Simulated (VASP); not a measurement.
OSZICAR of a VASP run on WAl (relaxed from the zinc blende structure, space group F-43m):

File OSZICAR:
```
       N       E                     dE             d eps       ncg     rms          rms(c)
DAV:   1     0.585214213285E+02    0.58521E+02   -0.73978E+03   992   0.105E+03
DAV:   2    -0.986674446591E+01   -0.68388E+02   -0.66091E+02   960   0.245E+02
DAV:   3    -0.126035890295E+02   -0.27368E+01   -0.25897E+01  1204   0.412E+01
DAV:   4    -0.126771119272E+02   -0.73523E-01   -0.73071E-01  1008   0.558E+00
DAV:   5    -0.126797167164E+02   -0.26048E-02   -0.26029E-02  1180   0.966E-01    0.820E+00
DAV:   6    -0.116142174108E+02    0.10655E+01   -0.12658E+01   876   0.211E+01    0.336E+00
DAV:   7    -0.113630072613E+02    0.25121E+00   -0.14858E+00   932   0.800E+00    0.119E+00
DAV:   8    -0.113577449018E+02    0.52624E-02   -0.71975E-02  1240   0.151E+00    0.347E-01
DAV:   9    -0.113554238678E+02    0.23210E-02   -0.12469E-02  1036   0.707E-01    0.113E-01
DAV:  10    -0.113554495349E+02   -0.25667E-04   -0.38487E-04  1028   0.155E-01    0.245E-02
DAV:  11    -0.113554518144E+02   -0.22794E-05   -0.18327E-05  1072   0.328E-02    0.125E-02
DAV:  12    -0.113554519008E+02   -0.86451E-07   -0.80156E-07   656   0.697E-03
   1 F= -.11355452E+02 E0= -.11353963E+02  d E =-.113555E+02
       N       E                     dE             d eps       ncg     rms          rms(c)
DAV:   1    -0.532996249161E+02   -0.41944E+02   -0.74861E+02   840   0.309E+02    0.518E+01
DAV:   2    -0.164008319835E+02    0.36899E+02   -0.85798E+01   840   0.124E+02    0.122E+01
DAV:   3    -0.131412711600E+02    0.32596E+01   -0.19365E+01   920   0.433E+01    0.144E+01
DAV:   4    -0.140371958046E+02   -0.89592E+00   -0.14372E+01   876   0.288E+01    0.929E+00
DAV:   5    -0.126816754870E+02    0.13555E+01   -0.36599E+00   868   0.196E+01    0.187E+00
DAV:   6    -0.126060516335E+02    0.75624E-01   -0.37454E-01  1032   0.467E+00    0.576E-01
DAV:   7    -0.126027697739E+02    0.32819E-02   -0.25444E-02   964   0.111E+00    0.209E-01
DAV:   8    -0.126029727629E+02   -0.20299E-03   -0.68142E-04   960   0.203E-01    0.162E-01
DAV:   9    -0.126027744142E+02    0.19835E-03   -0.76853E-04   876   0.234E-01    0.273E-02
DAV:  10    -0.126027732781E+02    0.11361E-05   -0.29333E-05  1072   0.375E-02    0.435E-03
DAV:  11    -0.126027732858E+02   -0.76946E-08   -0.96952E-07   468   0.802E-03
   2 F= -.12602773E+02 E0= -.12603270E+02  d E =-.124732E+01
       N       E                     dE             d eps       ncg     rms          rms(c)
DAV:   1    -0.135589790384E+02   -0.95621E+00   -0.16138E+01   848   0.545E+01    0.734E+00
DAV:   2    -0.126899657581E+02    0.86901E+00   -0.46812E+00   840   0.193E+01    0.180E+00
DAV:   3    -0.126563731222E+02    0.33593E-01   -0.12728E-01   844   0.249E+00    0.910E-01
DAV:   4    -0.126475737109E+02    0.87994E-02   -0.43122E-02   864   0.174E+00    0.299E-01
DAV:   5    -0.126477604305E+02   -0.18672E-03   -0.34452E-03   968   0.513E-01    0.209E-01
DAV:   6    -0.126476852802E+02    0.75150E-04   -0.69910E-04   900   0.208E-01    0.158E-02
DAV:   7    -0.126476860314E+02   -0.75119E-06   -0.17145E-05  1000   0.339E-02    0.453E-03
DAV:   8    -0.126476863735E+02   -0.34210E-06   -0.52443E-07   476   0.591E-03
   3 F= -.12647686E+02 E0= -.12647681E+02  d E =-.129223E+01
       N       E                     dE             d eps       ncg     rms          rms(c)
DAV:   1    -0.126639671704E+02   -0.16281E-01   -0.29451E-01   856   0.720E+00    0.106E+00
DAV:   2    -0.126479927893E+02    0.15974E-01   -0.83521E-02   840   0.257E+00    0.270E-01
DAV:   3    -0.126474241701E+02    0.56862E-03   -0.18425E-03   860   0.306E-01    0.146E-01
DAV:   4    -0.126472356126E+02    0.18856E-03   -0.81715E-04   880   0.248E-01    0.457E-02
DAV:   5    -0.126472388294E+02   -0.32167E-05   -0.79177E-05   976   0.718E-02    0.302E-02
DAV:   6    -0.126472345203E+02    0.43091E-05   -0.23500E-05   884   0.352E-02    0.241E-03
DAV:   7    -0.126472345007E+02    0.19570E-07   -0.38134E-07   456   0.522E-03
   4 F= -.12647235E+02 E0= -.12647126E+02  d E =-.129178E+01
       N       E                     dE             d eps       ncg     rms          rms(c)
DAV:   1    -0.126472843585E+02   -0.49838E-04   -0.26228E-04   852   0.214E-01    0.315E-02
DAV:   2    -0.126472701641E+02    0.14194E-04   -0.71709E-05   848   0.757E-02    0.800E-03
DAV:   3    -0.126472697435E+02    0.42065E-06   -0.14328E-06   592   0.887E-03
   5 F= -.12647270E+02 E0= -.12647165E+02  d E =-.352428E-04
       N       E                     dE             d eps       ncg     rms          rms(c)
DAV:   1    -0.126475024766E+02   -0.23231E-03   -0.23545E-03   852   0.639E-01    0.951E-02
DAV:   2    -0.126473723727E+02    0.13010E-03   -0.66915E-04   840   0.230E-01    0.250E-02
DAV:   3    -0.126473682875E+02    0.40851E-05   -0.14030E-05   868   0.274E-02    0.139E-02
DAV:   4    -0.126473672655E+02    0.10220E-05   -0.66168E-06   880   0.224E-02    0.426E-03
DAV:   5    -0.126473674845E+02   -0.21894E-06   -0.57666E-07   432   0.640E-03
   6 F= -.12647367E+02 E0= -.12647272E+02  d E =-.132984E-03
       N       E                     dE             d eps       ncg     rms          rms(c)
DAV:   1    -0.126473689883E+02   -0.17228E-05   -0.10181E-06   432   0.131E-02    0.118E-03
DAV:   2    -0.126473689630E+02    0.25325E-07   -0.90666E-08   432   0.351E-03
   7 F= -.12647369E+02 E0= -.12647273E+02  d E =-.147854E-05
       N       E                     dE             d eps       ncg     rms          rms(c)
DAV:   1    -0.126473735869E+02   -0.45986E-05   -0.50274E-06   848   0.301E-02    0.427E-03
DAV:   2    -0.126473732798E+02    0.30716E-06   -0.13102E-06   432   0.107E-02
   8 F= -.12647373E+02 E0= -.12647278E+02  d E =-.579533E-05
       N       E                     dE             d eps       ncg     rms          rms(c)
DAV:   1    -0.126473830669E+02   -0.94799E-05   -0.21073E-05   844   0.615E-02    0.859E-03
DAV:   2    -0.126473818998E+02    0.11671E-05   -0.55266E-06   848   0.213E-02    0.259E-03
DAV:   3    -0.126473818767E+02    0.23113E-07   -0.11691E-07   428   0.273E-03
   9 F= -.12647382E+02 E0= -.12647287E+02  d E =-.143922E-04
       N       E                     dE             d eps       ncg     rms          rms(c)
DAV:   1    -0.126474037117E+02   -0.21812E-04   -0.85819E-05   844   0.122E-01    0.181E-02
DAV:   2    -0.126473988667E+02    0.48451E-05   -0.24727E-05   840   0.442E-02    0.490E-03
DAV:   3    -0.126473987546E+02    0.11204E-06   -0.47866E-07   428   0.533E-03
  10 F= -.12647399E+02 E0= -.12647306E+02  d E =-.312702E-04
       N       E                     dE             d eps       ncg     rms          rms(c)
DAV:   1    -0.126474510596E+02   -0.52193E-04   -0.34383E-04   844   0.243E-01    0.363E-02
DAV:   2    -0.126474318208E+02    0.19239E-04   -0.98862E-05   840   0.882E-02    0.968E-03
DAV:   3    -0.126474312841E+02    0.53670E-06   -0.20298E-06   732   0.106E-02
  11 F= -.12647431E+02 E0= -.12647342E+02  d E =-.637997E-04
       N       E                     dE             d eps       ncg     rms          rms(c)
DAV:   1    -0.126475695142E+02   -0.13769E-03   -0.13631E-03   844   0.486E-01    0.721E-02
DAV:   2    -0.126474937088E+02    0.75805E-04   -0.38999E-04   840   0.176E-01    0.195E-02
DAV:   3    -0.126474914158E+02    0.22930E-05   -0.81773E-06   864   0.210E-02    0.109E-02
DAV:   4    -0.126474909310E+02    0.48486E-06   -0.38946E-06   872   0.171E-02
  12 F= -.12647491E+02 E0= -.12647408E+02  d E =-.123446E-03
       N       E                     dE             d eps       ncg     rms          rms(c)
DAV:   1    -0.126478945631E+02   -0.40315E-03   -0.54222E-03   852   0.977E-01    0.144E-01
DAV:   2    -0.126476017827E+02    0.29278E-03   -0.14881E-03   840   0.345E-01    0.373E-02
DAV:   3    -0.126475921648E+02    0.96179E-05   -0.30989E-05   852   0.407E-02    0.208E-02
DAV:   4    -0.126475893367E+02    0.28281E-05   -0.15413E-05   876   0.344E-02    0.640E-03
DAV:   5    -0.126475896984E+02   -0.36169E-06   -0.13609E-06   540   0.962E-03
  13 F= -.12647590E+02 E0= -.12647522E+02  d E =-.222214E-03
       N       E                     dE             d eps       ncg     rms          rms(c)
DAV:   1    -0.126489400373E+02   -0.13507E-02   -0.22022E-02   852   0.196E+00    0.291E-01
DAV:   2    -0.126477532408E+02    0.11868E-02   -0.60304E-03   840   0.694E-01    0.739E-02
DAV:   3    -0.126477144517E+02    0.38789E-04   -0.12324E-04   856   0.813E-02    0.412E-02
DAV:   4    -0.126477018202E+02    0.12631E-04   -0.60873E-05   876   0.683E-02    0.126E-02
DAV:   5    -0.126477027440E+02   -0.92377E-06   -0.58514E-06   940   0.191E-02
  14 F= -.12647703E+02 E0= -.12647664E+02  d E =-.335260E-03
```

### Question
Which electronic solver shows in the log?

### Answer
It is blocked Davidson (ALGO = Normal, or the opening steps of other solvers). The INCAR had ALGO = Normal.

### Question
Can the final energy be trusted as converged?

### Answer
The calculation finished and met its thresholds. It stopped with EDIFF = 1E-6, NELM = 100, NSW = 60 and EDIFFG = -0.01 after 14 ionic steps (PBEsol GGA, plane waves, VASP's PBE PAW potentials (set 64)). Energy and stress use the plane-wave basis of the starting cell.

The structure was generated: WAl was put into the zinc blende type (F-43m), which need not be its known phase. This run relaxes it. Symmetry was kept, so distortions that lower it aren't found. The electron count is odd and the run is not spin-polarised, which forces a metal.
